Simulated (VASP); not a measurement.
Here is the system, trigonal selenium in a cell already compressed to about 20 GPa:

```
CELL_PARAMETERS angstrom
      1.78278    -3.08786     0.00000
      1.78278     3.08786     0.00000
      0.00000     0.00000     5.14217
ATOMIC_POSITIONS crystal
  Se 0.00000 0.28812 0.66667
  Se 0.71188 0.71188 0.00000
  Se 0.28812 0.00000 0.33333
```

Method: PBE GGA, VASP's PBE PAW potentials (set 64) (plane waves; VASP). Numerical set-up: 500 eV cut-off, 7×7×5 Γ-centred mesh, Gaussian smearing of 0.050 eV, potentials Se.

Energy and stress use the plane-wave basis of the starting cell. Without a dispersion term in the relaxation, distances and binding between the weakly bound layers, chains or molecules are unreliable, and so is what depends on them.

Q: The ions, cell shape and volume at an external pressure of 30.0 GPa are relaxed. Give the cell that the relaxation ends in.

A: 
```
CELL_PARAMETERS angstrom
      1.72627    -2.98999     0.00000
      1.72627     2.98999     0.00000
      0.00000     0.00000     5.10616
ATOMIC_POSITIONS crystal
  Se 0.00000 0.29848 0.66667
  Se 0.70152 0.70152 0.00000
  Se 0.29848 0.00000 0.33333
```
Space group P3_121 (152), at a tolerance of 0.03 Å.

Q: How do energy and volume change from the first to the last step?

A: The energy (σ→0) changes by +199.9 meV/atom and the volume by -6.9 %, in 11 ionic steps.

The compound is Se in the trig structure. This run takes it from about 20 GPa to an external pressure of 30 GPa, so the changes aren't those from ambient pressure. Real selenium leaves the trigonal phase at lower pressures, so this is a hypothetical continuation of that phase. Symmetry was kept, so distortions that lower it aren't found.
